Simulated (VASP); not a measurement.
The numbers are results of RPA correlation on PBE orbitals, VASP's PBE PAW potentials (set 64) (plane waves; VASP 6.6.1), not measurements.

Input for VASP

INCAR:
```
SYSTEM=LiH
PREC=Normal; ENCUT=500; LREAL=F
LASPH=T; NBANDS=444
ALGO=ACFDT
ISMEAR=0; SIGMA=0.01
GGA=PE
LWAVE=F; LCHARG=F
NOMEGA=12; ENCUTGW=300
```

### KPOINTS
```
Automatic
0
G
4 4 4
```

### POSCAR
```
LiH
1
    0.0000000000     2.0400000000     2.0400000000
    2.0400000000     0.0000000000     2.0400000000
    2.0400000000     2.0400000000     0.0000000000
Li H
1 1
Direct
  0.0000000000   0.0000000000   0.0000000000
  0.5000000000   0.5000000000   0.5000000000
```

POTCAR, in this order: Li_sv_GW H_GW (PBE.64 set). Program: vasp_std. Read from the step before: WAVECAR, WAVEDER.

What will the output report for the number of irreducible k-points (NKPTS), largest plane-wave count of the orbitals (at ENCUT, not ENCUTGW), number of space-group operations, FFT grid (NGX, NGY, NGZ)?

The number of irreducible k-points (NKPTS) is 8. The largest plane-wave count is 444. The number of space-group operations is 48. The FFT grid (NGX, NGY, NGZ) is 16 × 16 × 16.

The compound is LiH in the rock salt structure. The cell was not relaxed at this level. The k-mesh is coarse (spacing up to 0.67 per Å, 2π included), so the correlation energy from this run may not be converged in it.
